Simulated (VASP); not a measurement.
Crystal: NbB5.

```
CELL_PARAMETERS angstrom
4.36377 0.00000 0.00000
-2.18188 3.77913 0.00000
0.00000 0.00000 3.31458
ATOMIC_POSITIONS crystal
Nb 0.00000 0.00000 0.00000
B 0.00000 0.50000 0.50000
B 0.33333 0.66667 0.00000
B 0.66667 0.33333 0.00000
B 0.50000 0.00000 0.50000
B 0.50000 0.50000 0.50000
```

The cell was built by a generator and needn't be a form met in nature.

The cell isn't the ideal one: species swapped into the SrCu5 type (P6/mmm, No. 191).

| Quantity | Value |
| --- | --- |
| Program | VASP 6.6.1 |
| Task | relaxation of cell and atoms |
| Functional | PBE |
| Potentials or basis | VASP PAW PBE potentials, release 64 (Nb_sv, B) |
| Cutoff | 600 eV |
| k mesh | 6 × 6 × 6 |
| Occupations | gaussian, width 0.1 eV |
| Spin | no spin polarisation |

At the start: pressure -35.4 GPa; volume 9.11 Å³/atom.

Q: Where does the relaxation end?

A: Over 7 steps the energy falls by 262.2 meV/atom and the volume is 7.56 Å³/atom (-17.0 %); space group P6/mmm (No. 191, to 0.05 Å).

Step by step:
```
step  energy change (eV)  largest force (eV/Å)  pressure (GPa)  volume (Å³)
   1              0.0000                0.0000          -35.42        54.66
   2             -0.9461                0.0000           42.31        40.14
   3             -1.5086                0.0000            3.09        44.78
   4             -1.5680                0.0000            1.70        45.14
   5             -1.5714                0.0000            1.85        45.08
   6             -1.5723                0.0000           -1.25        45.59
   7             -1.5731                0.0000            0.01        45.38
```

Final structure:
```
CELL_PARAMETERS angstrom
4.22054 0.00000 0.00000
-2.11027 3.65509 0.00000
0.00000 0.00000 2.94183
ATOMIC_POSITIONS crystal
Nb 0.00000 0.00000 0.00000
B 0.00000 0.50000 0.50000
B 0.33333 0.66667 0.00000
B 0.66667 0.33333 0.00000
B 0.50000 0.00000 0.50000
B 0.50000 0.50000 0.50000
```

Caveat: the volume moved by over 15 % at a fixed basis, so the end points are rough.

The PBE cell relaxation behind this (6 atoms in its input) took 74 s of wall time on one MPI rank of Intel Xeon 6975P-C (Granite Rapids). Command: `mpirun -np 1 vasp_std > vasp.out`. The host was shared with other jobs, which can slow a run.
